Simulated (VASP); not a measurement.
```
HfC
1.0
    0.00000     2.31714     2.31714
    2.31714     0.00000     2.31714
    2.31714     2.31714     0.00000
Hf C
1 1
Direct
  0.00485   0.01373   0.00197
  0.49515   0.48627   0.49803
```

All values below come from PBE GGA, VASP's PBE PAW potentials (set 64) (plane waves; VASP 6.6.1). Settings: 400 eV cut-off, 10×10×10 Γ-centred mesh, Gaussian smearing of 0.14 eV, potentials Hf_pv C.

At this cut-off the stress carries a Pulay error, which pulls relaxed volumes low.

### Question
What does the run give for the energy per atom (σ→0), pressure, largest force?

### Answer

```json
{
 "energy per atom (σ→0)": "-10.498 eV/atom",
 "pressure": "2.35 GPa",
 "largest_force": "0.852 eV/Å"
}
```

The structure comes from a computed database's HfC entry; how it stands against other phases isn't given here. The cell was not relaxed at this level, atoms are displaced from their ideal sites.
